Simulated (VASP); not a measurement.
Method: r2SCAN meta-GGA, VASP's PBE PAW potentials (set 64) (plane waves; VASP).

A VASP calculation is set up with these files.

File KPOINTS:
```
Automatic mesh
0
Gamma
25 25 25
0 0 0
```

**INCAR**
```
NSW  =  60
LWAVE  =  .FALSE.
SYSTEM  =  H
ISIF  =  3   # ions, shape and volume
LMIXTAU  =  .TRUE.
IBRION  =  2
EDIFFG  =  -0.01   # ionic stop
SIGMA  =  0.1   # width (eV)
ISMEAR  =  1   # Methfessel-Paxton
ENCUT  =  400
LREAL  =  .FALSE.   # projection in real space or not
ALGO  =  Normal   # blocked Davidson
LASPH  =  .TRUE.
NELM  =  100   # most electronic steps
METAGGA  =  R2SCAN
PREC  =  Accurate
EDIFF  =  1E-6
LCHARG  =  .FALSE.
```

File POSCAR:
```
H
1
   -0.0000000000     1.1290453290     1.1290453290
    1.1290453290     0.0000000000     1.1290453290
    1.1290453290     1.1290453290    -0.0000000000
H
1
Direct
  0.0000000000   0.0000000000   0.0000000000
```

POTCAR, in this order: H (PBE.64 set). Program: vasp_std.

The resulting files:

OUTCAR:
```
 ion  position               nearest neighbor table
   1  0.000  0.000  0.000-
  LATTYP: Found a face centered cubic cell.
 ALAT       =     2.2580906580
 Subroutine PRICEL returns:
 Original cell was already a primitive cell.
 Subroutine GETGRP returns: Found 48 space group operations
The static configuration has the point symmetry O_h .
The dynamic configuration has the point symmetry O_h .
 Subroutine INISYM returns: Found 48 space group operations
 Subroutine IBZKPT returns following result:
 Found    455 irreducible k-points:

 Following reciprocal coordinates:
            Coordinates               Weight
  0.000000  0.000000  0.000000      1.000000
  0.040000  0.000000  0.000000      8.000000
  0.080000  0.000000  0.000000      8.000000
  0.120000  0.000000  0.000000      8.000000
  0.160000  0.000000  0.000000      8.000000
  0.200000  0.000000  0.000000      8.000000
  0.240000  0.000000  0.000000      8.000000
  0.280000  0.000000  0.000000      8.000000
  0.320000  0.000000  0.000000      8.000000
  0.360000  0.000000  0.000000      8.000000
  0.400000  0.000000  0.000000      8.000000
  0.440000  0.000000  0.000000      8.000000
  0.480000  0.000000  0.000000      8.000000
  0.040000  0.040000  0.000000      6.000000
  0.080000  0.040000  0.000000     24.000000
  0.120000  0.040000  0.000000     24.000000
  0.160000  0.040000  0.000000     24.000000
  0.200000  0.040000  0.000000     24.000000
  0.240000  0.040000  0.000000     24.000000
  0.280000  0.040000  0.000000     24.000000
  0.320000  0.040000  0.000000     24.000000
  0.360000  0.040000  0.000000     24.000000
  0.400000  0.040000  0.000000     24.000000
  0.440000  0.040000  0.000000     24.000000
  0.480000  0.040000  0.000000     24.000000
...
```

OSZICAR:
```
       N       E                     dE             d eps       ncg     rms          rms(c)
DAV:   1    -0.234275316380E+01   -0.23428E+01   -0.15410E+02  4368   0.770E+01
DAV:   2    -0.235994011487E+01   -0.17187E-01   -0.17071E-01  4644   0.342E+00
DAV:   3    -0.235994269442E+01   -0.25796E-05   -0.25797E-05  4312   0.323E-02
DAV:   4    -0.235994269459E+01   -0.17103E-09   -0.18916E-10  4516   0.728E-05
DAV:   5    -0.235994269446E+01    0.13616E-09   -0.14421E-14  3336   0.200E-07    0.426E-01
DAV:   6    -0.201678697499E+01    0.34316E+00   -0.41796E-02  3640   0.132E+00    0.250E-01
DAV:   7    -0.209104506417E+01   -0.74258E-01   -0.33079E-02  3640   0.101E+00    0.200E-01
DAV:   8    -0.209530807165E+01   -0.42630E-02   -0.61979E-03  3660   0.488E-01    0.980E-02
DAV:   9    -0.209300008089E+01    0.23080E-02   -0.24063E-03  3648   0.361E-01    0.330E-02
DAV:  10    -0.209306847942E+01   -0.68399E-04   -0.66019E-05  4220   0.681E-02    0.203E-02
DAV:  11    -0.209307031682E+01   -0.18374E-05   -0.58422E-06  3756   0.182E-02    0.187E-02
DAV:  12    -0.209307945970E+01   -0.91429E-05   -0.40255E-06  3688   0.172E-02    0.867E-03
DAV:  13    -0.209308183933E+01   -0.23796E-05   -0.74630E-07  3912   0.693E-03    0.407E-03
DAV:  14    -0.209308198632E+01   -0.14698E-06   -0.21020E-07  1856   0.316E-03
   1 F= -.20930820E+01 E0= -.20930304E+01  d E =-.209308E+01
```

### OUTCAR
```
------------------------ aborting loop because EDIFF is reached ----------------------------------------
  FORCE on cell =-STRESS in cart. coord.  units (eV):
  Direction    XX          YY          ZZ          XY          YZ          ZX
  --------------------------------------------------------------------------------------
  Total       -0.0058603     -0.0058603     -0.0058603      0.0000000      0.0000000      0.0000000
  in kB       -3.2618847     -3.2618847     -3.2618847      0.0000000      0.0000000      0.0000000
  external PRESSURE =      -3.2618847 kB  Pullay stress =       0.0000000 kB
  volume of cell :        2.88
      direct lattice vectors                 reciprocal lattice vectors
     0.000000000  1.129045329  1.129045329    -0.442852016  0.442852016  0.442852016
     1.129045329  0.000000000  1.129045329     0.442852016 -0.442852016  0.442852016
     1.129045329  1.129045329  0.000000000     0.442852016  0.442852016 -0.442852016
 POSITION                                       TOTAL-FORCE (eV/Angst)
 -----------------------------------------------------------------------------------
      0.00000      0.00000      0.00000        -0.000000     -0.000000      0.000000
 -----------------------------------------------------------------------------------
    total drift:                               -0.000000      0.000000     -0.000000
  FREE ENERGIE OF THE ION-ELECTRON SYSTEM (eV)
  ---------------------------------------------------
  free  energy   TOTEN  =        -2.0930819863 eV

  energy  without entropy=       -2.0929273477  energy(sigma->0) =       -2.09303044

 reached required accuracy - stopping structural energy minimisation
```
(Selected blocks of OUTCAR.)

The structure comes from a measured H entry (Fm-3m) of the Crystallography Open Database, whose conditions weren't checked. It was relaxed first, which changed the volume by -91 %. With one H atom per lattice point, the cell collapsed to a hypothetical monatomic fcc metal, run without spin polarisation. It isn't real solid hydrogen, which consists of H2 molecules and is far more stable at low pressure. The start is the result of an earlier pass.
